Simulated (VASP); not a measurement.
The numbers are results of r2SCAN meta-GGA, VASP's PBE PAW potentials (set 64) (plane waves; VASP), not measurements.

A VASP calculation is set up with these files.

File POSCAR:
```
TiS2
1
    1.6810969956    -2.9117457802     0.0000000000
    1.6810969956     2.9117457802     0.0000000000
    0.0000000000     0.0000000000     5.8212217609
Ti S
1 2
Direct
  0.0000000000   1.0000000000   1.0000000000
  0.3333330000   0.6666670000   0.2353716351
  0.6666670000   0.3333330000   0.7646283649
```

File KPOINTS:
```
Automatic
0
Gamma
7 7 4
```

**INCAR**
```
ISIF=4   # ions and shape, fixed volume
EDIFF=1E-7   # SCF stop (eV)
METAGGA=R2SCAN
NSW=30
ALGO=Normal   # blocked Davidson
IBRION=2   # conjugate gradients
ENCUT=520   # plane-wave cut-off (eV)
LREAL=.FALSE.
NELM=100
LWAVE=.FALSE.
LMIXTAU=.TRUE.
PREC=Accurate
SYSTEM=TiS2
LMAXMIX=4
LASPH=.TRUE.   # aspherical one-centre terms
LCHARG=.FALSE.
ISMEAR=0   # Gaussian
EDIFFG=-0.01   # ionic stop
SIGMA=0.05
```

POTCAR, in this order: Ti_sv S (PBE.64 set). Program: vasp_std.

Output of the run:

OUTCAR:
```
 ion  position               nearest neighbor table
   1  0.000  0.000  0.000-   2 2.38   3 2.38   3 2.38   2 2.38   3 2.38   2 2.38
   2  0.333  0.667  0.235-   1 2.38   1 2.38   1 2.38
   3  0.667  0.333  0.765-   1 2.38   1 2.38   1 2.38
  LATTYP: Found a hexagonal cell.
 ALAT       =     3.3621943128
 C/A-ratio  =     1.7313757681
 Subroutine PRICEL returns:
 Original cell was already a primitive cell.
 Subroutine GETGRP returns: Found 12 space group operations
The static configuration has the point symmetry D_3d.
The dynamic configuration has the point symmetry D_3d.
 Subroutine INISYM returns: Found 12 space group operations
 Subroutine IBZKPT returns following result:
 Found     28 irreducible k-points:

 Following reciprocal coordinates:
            Coordinates               Weight
  0.000000  0.000000  0.000000      1.000000
  0.142857 -0.000000  0.000000      6.000000
  0.285714 -0.000000  0.000000      6.000000
  0.428571 -0.000000  0.000000      6.000000
  0.142857  0.142857  0.000000      6.000000
  0.285714  0.142857  0.000000     12.000000
  0.428571  0.142857  0.000000      6.000000
  0.285714  0.285714  0.000000      6.000000
  0.000000  0.000000  0.250000      2.000000
  0.142857 -0.000000  0.250000      6.000000
 -0.000000  0.142857  0.250000      6.000000
  0.285714 -0.000000  0.250000      6.000000
 -0.000000  0.285714  0.250000      6.000000
  0.428571 -0.000000  0.250000      6.000000
 -0.000000  0.428571  0.250000      6.000000
  0.142857  0.142857  0.250000     12.000000
  0.285714  0.142857  0.250000     12.000000
 -0.142857  0.428571  0.250000     12.000000
  0.428571  0.142857  0.250000     12.000000
  0.285714  0.285714  0.250000     12.000000
  0.000000  0.000000  0.500000      1.000000
  0.142857 -0.000000  0.500000      6.000000
...
```

### OSZICAR
```
       N       E                     dE             d eps       ncg     rms          rms(c)
DAV:   1     0.200671106619E+03    0.20067E+03   -0.12168E+04   896   0.154E+03
DAV:   2    -0.156271959047E+02   -0.21630E+03   -0.21451E+03   936   0.400E+02
DAV:   3    -0.416560336741E+02   -0.26029E+02   -0.25504E+02  1456   0.118E+02
DAV:   4    -0.423975404474E+02   -0.74151E+00   -0.74104E+00  1152   0.212E+01
DAV:   5    -0.424301685466E+02   -0.32628E-01   -0.32626E-01  1472   0.372E+00    0.168E+01
DAV:   6    -0.356423814937E+02    0.67878E+01   -0.31799E+01  1160   0.630E+01    0.949E+00
DAV:   7    -0.334225834832E+02    0.22198E+01   -0.10464E+01  1224   0.245E+01    0.617E+00
DAV:   8    -0.329269164279E+02    0.49567E+00   -0.32595E+00  1128   0.147E+01    0.296E+00
DAV:   9    -0.334059029279E+02   -0.47899E+00   -0.82812E-01   896   0.810E+00    0.119E+00
DAV:  10    -0.333680124476E+02    0.37890E-01   -0.49787E-01  1000   0.670E+00    0.487E-01
DAV:  11    -0.333997099250E+02   -0.31697E-01   -0.66594E-02  1048   0.236E+00    0.317E-01
DAV:  12    -0.333966101304E+02    0.30998E-02   -0.60012E-03   904   0.826E-01    0.134E-01
DAV:  13    -0.334018511170E+02   -0.52410E-02   -0.91557E-03   928   0.106E+00    0.749E-02
DAV:  14    -0.334040837336E+02   -0.22326E-02   -0.13676E-03   984   0.428E-01    0.462E-02
DAV:  15    -0.334043505293E+02   -0.26680E-03   -0.43391E-04  1208   0.221E-01    0.187E-02
DAV:  16    -0.334045862112E+02   -0.23568E-03   -0.16243E-04   944   0.149E-01    0.135E-02
DAV:  17    -0.334046028086E+02   -0.16597E-04   -0.57907E-05  1032   0.929E-02    0.777E-03
DAV:  18    -0.334046132334E+02   -0.10425E-04   -0.49948E-06  1128   0.245E-02    0.408E-03
DAV:  19    -0.334046089047E+02    0.43287E-05   -0.16660E-06  1072   0.117E-02    0.239E-03
DAV:  20    -0.334046113495E+02   -0.24449E-05   -0.69905E-07  1120   0.886E-03    0.131E-03
DAV:  21    -0.334046095726E+02    0.17769E-05   -0.23946E-07   664   0.581E-03    0.421E-04
DAV:  22    -0.334046106605E+02   -0.10879E-05   -0.10838E-07   576   0.371E-03    0.437E-04
DAV:  23    -0.334046103442E+02    0.31628E-06   -0.15217E-08   488   0.130E-03    0.549E-04
DAV:  24    -0.334046104805E+02   -0.13628E-06   -0.56190E-09   568   0.821E-04    0.254E-04
DAV:  25    -0.334046104474E+02    0.33037E-07   -0.17877E-09   560   0.452E-04
   1 F= -.33404610E+02 E0= -.33404594E+02  d E =-.334046E+02
       N       E                     dE             d eps       ncg     rms          rms(c)
DAV:   1    -0.334338756826E+02   -0.29265E-01   -0.36851E+00   896   0.105E+01    0.982E-01
DAV:   2    -0.334376996823E+02   -0.38240E-02   -0.16288E-01  1016   0.316E+00    0.678E-01
DAV:   3    -0.334444071845E+02   -0.67075E-02   -0.16703E-02  1096   0.130E+00    0.384E-01
DAV:   4    -0.334442671716E+02    0.14001E-03   -0.27599E-03  1112   0.373E-01    0.294E-01
DAV:   5    -0.334441279711E+02    0.13920E-03   -0.13240E-03  1104   0.296E-01    0.834E-02
DAV:   6    -0.334440832587E+02    0.44712E-04   -0.44983E-04   936   0.211E-01    0.129E-02
DAV:   7    -0.334442132636E+02   -0.13000E-03   -0.23925E-04   912   0.147E-01    0.265E-02
DAV:   8    -0.334442166227E+02   -0.33591E-05   -0.50197E-06  1256   0.197E-02    0.250E-02
DAV:   9    -0.334442267670E+02   -0.10144E-04   -0.42839E-06  1000   0.167E-02    0.211E-02
DAV:  10    -0.334442317149E+02   -0.49479E-05   -0.10532E-05   952   0.255E-02    0.110E-02
DAV:  11    -0.334442309258E+02    0.78910E-06   -0.52480E-07   952   0.835E-03    0.106E-02
DAV:  12    -0.334442314620E+02   -0.53616E-06   -0.15484E-07   552   0.455E-03    0.928E-03
DAV:  13    -0.334442313111E+02    0.15083E-06   -0.20826E-07   592   0.314E-03    0.723E-03
DAV:  14    -0.334442313202E+02   -0.90217E-08   -0.16830E-07   520   0.280E-03
   2 F= -.33444231E+02 E0= -.33444049E+02  d E =-.396209E-01
       N       E                     dE             d eps       ncg     rms          rms(c)
DAV:   1    -0.334459397506E+02   -0.17084E-02   -0.10540E+00   896   0.562E+00    0.534E-01
DAV:   2    -0.334480531692E+02   -0.21134E-02   -0.45938E-02  1008   0.166E+00    0.355E-01
DAV:   3    -0.334494471171E+02   -0.13939E-02   -0.52980E-03  1176   0.699E-01    0.186E-01
DAV:   4    -0.334493885173E+02    0.58600E-04   -0.91254E-04  1096   0.213E-01    0.149E-01
DAV:   5    -0.334493374532E+02    0.51064E-04   -0.38698E-04  1120   0.157E-01    0.425E-02
DAV:   6    -0.334493230161E+02    0.14437E-04   -0.13347E-04   928   0.116E-01    0.591E-03
DAV:   7    -0.334493590834E+02   -0.36067E-04   -0.76619E-05   912   0.845E-02    0.158E-02
DAV:   8    -0.334493649516E+02   -0.58682E-05   -0.21713E-06  1144   0.146E-02    0.113E-02
DAV:   9    -0.334493666670E+02   -0.17154E-05   -0.33889E-06   936   0.160E-02    0.543E-03
DAV:  10    -0.334493670406E+02   -0.37362E-06   -0.27235E-07   848   0.527E-03    0.193E-03
DAV:  11    -0.334493664531E+02    0.58751E-06   -0.57906E-08   512   0.263E-03    0.843E-04
DAV:  12    -0.334493669161E+02   -0.46298E-06   -0.36352E-08   496   0.217E-03    0.452E-04
DAV:  13    -0.334493668628E+02    0.53335E-07   -0.98982E-09   512   0.767E-04
   3 F= -.33449367E+02 E0= -.33449012E+02  d E =-.447564E-01
       N       E                     dE             d eps       ncg     rms          rms(c)
DAV:   1    -0.334802955586E+02   -0.30929E-01   -0.15353E+00   896   0.145E+01    0.115E+00
DAV:   2    -0.334673508430E+02    0.12945E-01   -0.22279E-01   968   0.380E+00    0.868E-01
DAV:   3    -0.334600797197E+02    0.72711E-02   -0.65046E-02  1200   0.217E+00    0.389E-01
DAV:   4    -0.334580085032E+02    0.20712E-02   -0.13042E-02  1088   0.867E-01    0.162E-01
DAV:   5    -0.334578697607E+02    0.13874E-03   -0.10991E-03  1008   0.330E-01    0.668E-02
DAV:   6    -0.334579339368E+02   -0.64176E-04   -0.29783E-04  1072   0.186E-01    0.294E-02
DAV:   7    -0.334578941540E+02    0.39783E-04   -0.88439E-05   928   0.103E-01    0.175E-02
DAV:   8    -0.334579335785E+02   -0.39425E-04   -0.82080E-05   912   0.103E-01    0.430E-03
DAV:   9    -0.334579246021E+02    0.89764E-05   -0.20237E-05   928   0.532E-02    0.210E-03
DAV:  10    -0.334579279493E+02   -0.33472E-05   -0.13040E-06  1040   0.140E-02    0.146E-03
DAV:  11    -0.334579263501E+02    0.15992E-05   -0.31967E-07   752   0.693E-03    0.876E-04
DAV:  12    -0.334579283738E+02   -0.20237E-05   -0.63924E-08   504   0.369E-03    0.169E-04
DAV:  13    -0.334579281097E+02    0.26408E-06   -0.29758E-08   480   0.186E-03    0.746E-05
DAV:  14    -0.334579281603E+02   -0.50567E-07   -0.40401E-09   472   0.676E-04
   4 F= -.33457928E+02 E0= -.33457857E+02  d E =-.856130E-02
       N       E                     dE             d eps       ncg     rms          rms(c)
DAV:   1    -0.334723516869E+02   -0.14424E-01   -0.86376E-01   896   0.109E+01    0.861E-01
DAV:   2    -0.334648344267E+02    0.75173E-02   -0.11708E-01   960   0.277E+00    0.612E-01
DAV:   3    -0.334611305204E+02    0.37039E-02   -0.31264E-02  1200   0.153E+00    0.281E-01
DAV:   4    -0.334600901246E+02    0.10404E-02   -0.63509E-03  1080   0.609E-01    0.113E-01
DAV:   5    -0.334600072802E+02    0.82844E-04   -0.55874E-04  1040   0.236E-01    0.495E-02
DAV:   6    -0.334600589240E+02   -0.51644E-04   -0.14689E-04  1096   0.130E-01    0.224E-02
DAV:   7    -0.334600324752E+02    0.26449E-04   -0.48308E-05   968   0.717E-02    0.126E-02
DAV:   8    -0.334600586556E+02   -0.26180E-04   -0.40986E-05   912   0.697E-02    0.298E-03
DAV:   9    -0.334600544458E+02    0.42097E-05   -0.98025E-06   904   0.357E-02    0.168E-03
DAV:  10    -0.334600559384E+02   -0.14925E-05   -0.77495E-07  1040   0.107E-02    0.120E-03
DAV:  11    -0.334600548503E+02    0.10881E-05   -0.19111E-07   680   0.539E-03    0.668E-04
DAV:  12    -0.334600559042E+02   -0.10539E-05   -0.28830E-08   472   0.236E-03    0.216E-04
DAV:  13    -0.334600558957E+02    0.85029E-08   -0.15875E-08   472   0.140E-03
   5 F= -.33460056E+02 E0= -.33460047E+02  d E =-.106890E-01
```

**OUTCAR**
```
------------------------ aborting loop because EDIFF is reached ----------------------------------------
  FORCE on cell =-STRESS in cart. coord.  units (eV):
  Direction    XX          YY          ZZ          XY          YZ          ZX
  --------------------------------------------------------------------------------------
  Total        0.6706764      0.6706766      0.6446792      0.0000000     -0.0000000      0.0000000
  in kB       18.8552921     18.8552980     18.1244091      0.0000000     -0.0000000      0.0000000
  external PRESSURE =      18.6116664 kB  Pullay stress =       0.0000000 kB
  volume of cell :       56.99
      direct lattice vectors                 reciprocal lattice vectors
     1.702259445 -2.948400313  0.000000000     0.293727258 -0.169583485 -0.000000000
     1.702259445  2.948400313 -0.000000000     0.293727258  0.169583485  0.000000000
    -0.000000000 -0.000000000  5.677382694     0.000000000  0.000000000  0.176137501
 POSITION                                       TOTAL-FORCE (eV/Angst)
 -----------------------------------------------------------------------------------
     -0.00000     -0.00000      5.67738        -0.000000      0.000000      0.000000
      1.70226      0.98280      1.40302         0.000000      0.000000      0.001799
      1.70226     -0.98280      4.27436         0.000000     -0.000000     -0.001799
 -----------------------------------------------------------------------------------
    total drift:                                0.000000     -0.000000      0.000000
  FREE ENERGIE OF THE ION-ELECTRON SYSTEM (eV)
  ---------------------------------------------------
  free  energy   TOTEN  =       -33.4600558957 eV

  energy  without entropy=      -33.4600378997  energy(sigma->0) =      -33.46004690

 reached required accuracy - stopping structural energy minimisation
```
(Selected blocks of OUTCAR.)

CONTCAR:
```
TiS2
   1.00000000000000
     1.7022594452630082   -2.9484003134455605    0.0000000000000000
     1.7022594452630082    2.9484003134455605   -0.0000000000000000
    -0.0000000000000000   -0.0000000000000000    5.6773826939897063
  Ti              S
     1     2
Direct
     0.0000000000000000    0.0000000000000000    1.0000000000000000
     0.3333330000000032    0.6666669999999968    0.2471243564275300
     0.6666669999999968    0.3333330000000032    0.7528756435724701
```

The compound is TiS2 in the 1T layered structure. This cell is one point of a volume scan, at 0.94 of the reference volume. Symmetry was kept, so distortions that lower it aren't found.
